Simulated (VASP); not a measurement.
These are PBE GGA, VASP's PBE PAW potentials (set 64) (plane waves; VASP) values and carry that method's errors.

VASP input:

INCAR:
```
SYSTEM = MoPt2
PREC = Accurate
ENCUT = 400
EDIFF = 1E-7
NELM = 100
ALGO = Normal
LREAL = .FALSE.
LASPH = .TRUE.
ISMEAR = 0
SIGMA = 0.05
GGA = PE
LMAXMIX = 6
LWAVE = .FALSE.
LCHARG = .FALSE.
LORBIT = 11
ICHARG = 11
```

**POSCAR**
```
MoPt2
1
   -1.3924238134     1.9804128681     4.1789418815
    1.3924238134    -1.9804128681     4.1789418815
    1.3924238134     1.9804128681    -4.1789418815
Mo Pt
1 2
Direct
  0.0000000000   0.0000000000   0.0000000000
  0.6631034590   0.6631034590   1.0000000000
  0.3368965410   0.3368965410   0.0000000000
```

### KPOINTS
```
k-points along high-symmetry lines
8
Line-mode
Reciprocal
  0.000000   0.000000   0.000000 ! GAMMA
  0.500000   0.500000  -0.500000 ! X

  0.500000   0.500000  -0.500000 ! X
  0.277778   0.722222  -0.277778 ! F_2

 -0.277778   0.277778   0.277778 ! SIGMA_0
  0.000000   0.000000   0.000000 ! GAMMA

  0.000000   0.000000   0.000000 ! GAMMA
  0.306336  -0.306336   0.306336 ! Y_0

  0.693664   0.306336  -0.306336 ! U_0
  0.500000   0.500000  -0.500000 ! X

  0.000000   0.000000   0.000000 ! GAMMA
  0.000000   0.500000   0.000000 ! R

  0.000000   0.500000   0.000000 ! R
  0.250000   0.250000   0.250000 ! W

  0.250000   0.250000   0.250000 ! W
  0.500000   0.000000   0.000000 ! S

  0.500000   0.000000   0.000000 ! S
  0.000000   0.000000   0.000000 ! GAMMA

  0.000000   0.000000   0.000000 ! GAMMA
  0.000000   0.000000   0.500000 ! T

  0.000000   0.000000   0.500000 ! T
  0.250000   0.250000   0.250000 ! W
```

POTCAR, in this order: Mo_sv Pt (PBE.64 set). Program: vasp_std. Read from the step before: CHGCAR.

The resulting files:

OSZICAR:
```
       N       E                     dE             d eps       ncg     rms          rms(c)
DAV:   1     0.212177236009E+03    0.21218E+03   -0.16171E+04  3728   0.132E+03
DAV:   2    -0.188495188127E+02   -0.23103E+03   -0.22201E+03  4231   0.359E+02
DAV:   3    -0.249046845679E+02   -0.60552E+01   -0.58620E+01  4489   0.539E+01
DAV:   4    -0.249835700268E+02   -0.78885E-01   -0.78673E-01  4029   0.587E+00
DAV:   5    -0.249849513742E+02   -0.13813E-02   -0.13811E-02  4334   0.721E-01
DAV:   6    -0.249849786497E+02   -0.27276E-04   -0.27275E-04  4169   0.987E-02
DAV:   7    -0.249849793844E+02   -0.73466E-06   -0.73383E-06  4543   0.140E-02
DAV:   8    -0.249849793992E+02   -0.14827E-07   -0.16169E-07  2897   0.190E-03
   1 F= -.24984979E+02 E0= -.24983758E+02  d E =-.244296E-02
```

File OUTCAR:
```
 val. band max:       11.7280669461   @ k =  -0.1190   0.1190   0.1190

 cond. band min:      11.7975251636   @ k =  -0.1984   0.1984   0.1984



 k-point     1 :       0.0000    0.0000    0.0000
  band No.  band energies     occupation
      1     -49.6526      2.00000
      2     -23.7861      2.00000
      3     -23.7275      2.00000
      4     -23.2254      2.00000
      5       2.2652      2.00000
      6       5.8449      2.00000
      7       6.5968      2.00000
      8       7.0192      2.00000
      9       7.2613      2.00000
     10       7.8021      2.00000
     11       8.0784      2.00000
     12       8.3062      2.00000
     13       9.0625      2.00000
     14       9.5782      2.00000
     15       9.8375      2.00000
     16       9.8700      2.00000
     17      10.7244      2.00000
     18      11.1165      2.00000
     19      12.8008      0.00000
     20      13.7435      0.00000
     21      16.0036      0.00000

 k-point     2 :       0.0714    0.0714   -0.0714
  band No.  band energies     occupation
      1     -49.6526      2.00000
      2     -23.7862      2.00000
      3     -23.7273      2.00000
      4     -23.2252      2.00000
      5       2.3256      2.00000
      6       5.7741      2.00000
      7       6.6478      2.00000
      8       6.7868      2.00000
      9       7.4253      2.00000
     10       7.6351      2.00000
     11       8.2154      2.00000
     12       8.3248      2.00000
     13       9.0582      2.00000
     14       9.4770      2.00000
     15       9.9338      2.00000
     16       9.9485      2.00000
     17      10.6847      2.00000
     18      11.1074      2.00000
     19      12.8242      0.00000
     20      13.7639      0.00000
     21      15.9477      0.00000

 k-point     3 :       0.1429    0.1429   -0.1429
  band No.  band energies     occupation
      1     -49.6525      2.00000
      2     -23.7872      2.00000
      3     -23.7269      2.00000
      4     -23.2249      2.00000
...
```

The density is held fixed in this step, so its total energy and stress have no physical meaning. Unless said otherwise, spin-orbit coupling is left out, though it shifts the bands of the heavy elements here.

The compound is MoPt2 in the sg71 structure. It was relaxed first.
